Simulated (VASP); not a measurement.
Output of a VASP run:

### OSZICAR
```
...
       N       E                     dE             d eps       ncg     rms          rms(c)
DAV:   1    -0.174158407400E+02   -0.77067E-01   -0.40733E+00  1600   0.221E+01    0.174E+00
DAV:   2    -0.173864563427E+02    0.29384E-01   -0.70401E-01  1768   0.598E+00    0.150E+00
DAV:   3    -0.173594787699E+02    0.26978E-01   -0.34119E-01  2184   0.412E+00    0.698E-01
DAV:   4    -0.173463826122E+02    0.13096E-01   -0.62899E-02  1968   0.156E+00    0.179E-01
DAV:   5    -0.173460970310E+02    0.28558E-03   -0.28622E-03  1744   0.418E-01    0.672E-02
DAV:   6    -0.173460402263E+02    0.56805E-04   -0.32162E-04  2232   0.131E-01    0.321E-02
DAV:   7    -0.173460592911E+02   -0.19065E-04   -0.63306E-05  1752   0.766E-02    0.945E-03
DAV:   8    -0.173460681190E+02   -0.88279E-05   -0.28022E-05  1672   0.389E-02    0.536E-03
DAV:   9    -0.173460707917E+02   -0.26728E-05   -0.32865E-06  1968   0.159E-02    0.143E-03
DAV:  10    -0.173460712039E+02   -0.41219E-06   -0.38690E-07  1800   0.548E-03    0.531E-04
DAV:  11    -0.173460713021E+02   -0.98170E-07   -0.56768E-08  1128   0.216E-03
   5 F= -.17346071E+02 E0= -.17345878E+02  d E =-.187430E-01
       N       E                     dE             d eps       ncg     rms          rms(c)
DAV:   1    -0.173475401838E+02   -0.14690E-02   -0.77940E-02  1600   0.304E+00    0.245E-01
DAV:   2    -0.173469832152E+02    0.55697E-03   -0.14424E-02  1752   0.865E-01    0.207E-01
DAV:   3    -0.173464171992E+02    0.56602E-03   -0.64784E-03  2224   0.573E-01    0.935E-02
DAV:   4    -0.173461777498E+02    0.23945E-03   -0.10657E-03  1936   0.206E-01    0.243E-02
DAV:   5    -0.173461763038E+02    0.14459E-05   -0.50225E-05  1728   0.579E-02    0.857E-03
DAV:   6    -0.173461763243E+02   -0.20449E-07   -0.57032E-06  2336   0.173E-02    0.428E-03
DAV:   7    -0.173461771645E+02   -0.84025E-06   -0.14971E-06  1656   0.117E-02    0.112E-03
DAV:   8    -0.173461773868E+02   -0.22225E-06   -0.46901E-07  1672   0.523E-03    0.705E-04
DAV:   9    -0.173461774632E+02   -0.76425E-07   -0.69627E-08  1064   0.235E-03
   6 F= -.17346177E+02 E0= -.17345951E+02  d E =-.188492E-01
       N       E                     dE             d eps       ncg     rms          rms(c)
DAV:   1    -0.173462687591E+02   -0.91372E-04   -0.56637E-03  1600   0.820E-01    0.663E-02
DAV:   2    -0.173462289860E+02    0.39773E-04   -0.10622E-03  1792   0.235E-01    0.561E-02
DAV:   3    -0.173461866614E+02    0.42325E-04   -0.47480E-04  2232   0.155E-01    0.252E-02
DAV:   4    -0.173461693889E+02    0.17273E-04   -0.76980E-05  1904   0.550E-02    0.654E-03
DAV:   5    -0.173461692164E+02    0.17249E-06   -0.36141E-06  1776   0.154E-02    0.229E-03
DAV:   6    -0.173461692325E+02   -0.16074E-07   -0.39809E-07  1968   0.460E-03
   7 F= -.17346169E+02 E0= -.17345935E+02  d E =-.188409E-01
       N       E                     dE             d eps       ncg     rms          rms(c)
DAV:   1    -0.173463078493E+02   -0.13863E-03   -0.76791E-03  1608   0.978E-01    0.689E-02
DAV:   2    -0.173462622695E+02    0.45580E-04   -0.10613E-03  1632   0.222E-01    0.532E-02
DAV:   3    -0.173462276005E+02    0.34669E-04   -0.51458E-04  2088   0.162E-01    0.319E-02
DAV:   4    -0.173462060504E+02    0.21550E-04   -0.65333E-05  2048   0.569E-02    0.672E-03
DAV:   5    -0.173462052519E+02    0.79856E-06   -0.42988E-06  2024   0.152E-02    0.308E-03
DAV:   6    -0.173462052104E+02    0.41420E-07   -0.34848E-07  1784   0.504E-03
   8 F= -.17346205E+02 E0= -.17345993E+02  d E =-.359779E-04
```

**OUTCAR**
```
------------------------ aborting loop because EDIFF is reached ----------------------------------------
  FORCE on cell =-STRESS in cart. coord.  units (eV):
  Direction    XX          YY          ZZ          XY          YZ          ZX
  --------------------------------------------------------------------------------------
  Total        0.1481397      0.1481397      0.1355112     -0.0000000      0.0000000      0.0000000
  in kB        2.8378404      2.8378405      2.5959233     -0.0000000      0.0000000      0.0000000
  external PRESSURE =       2.7572014 kB  Pullay stress =       0.0000000 kB
  volume of cell :       83.64
      direct lattice vectors                 reciprocal lattice vectors
     1.784524869 -3.090887837  0.000000000     0.280186625 -0.161765818  0.000000000
     1.784524869  3.090887837 -0.000000000     0.280186625  0.161765818 -0.000000000
     0.000000000  0.000000000  7.581552894    -0.000000000  0.000000000  0.131899100
  FREE ENERGIE OF THE ION-ELECTRON SYSTEM (eV)
  ---------------------------------------------------
  free  energy   TOTEN  =       -17.3462052104 eV

  energy  without entropy=      -17.3455674970  energy(sigma->0) =      -17.34599264

 reached required accuracy - stopping structural energy minimisation
```
(Selected blocks of OUTCAR.)

### POSCAR
```
TiSe2
1
    1.7514147419    -3.0335393893     0.0000000000
    1.7514147419     3.0335393893     0.0000000000
    0.0000000000     0.0000000000     7.8709178585
Ti Se
1 2
Direct
  0.0000000000   0.0000000000   0.0000000000
  0.3333330000   0.6666670000   0.1927345020
  0.6666670000   0.3333330000   0.8072654980
```

Question: Reconstruct the remaining input files.

Answer: Several could match; the one computed here: the input of the run itself, revPBE GGA, plane waves, VASP's PBE PAW potentials (set 64).

**INCAR**
```
SYSTEM  =  TiSe2
PREC  =  Accurate; ENCUT  =  520; LREAL  =  .FALSE.
LASPH  =  .TRUE.
EDIFF  =  1E-7; NELM  =  100; ALGO  =  Normal
LMAXMIX  =  4
ISMEAR  =  1; SIGMA  =  0.1
GGA  =  RE
IBRION  =  2; NSW  =  30; ISIF  =  4
EDIFFG  =  -0.01
LWAVE  =  .FALSE.; LCHARG  =  .FALSE.
```

File KPOINTS:
```
K-points
0
gamma
  10 10 4
```

POTCAR, in this order: Ti_sv Se (PBE.64 set). Program: vasp_std.

Without a dispersion term in the relaxation, distances and binding between the weakly bound layers, chains or molecules are unreliable, and so is what depends on them.

The compound is TiSe2 in the 1T layered structure. This cell is one point of a volume scan, at 0.94 of the reference volume. Symmetry was kept, so distortions that lower it aren't found.
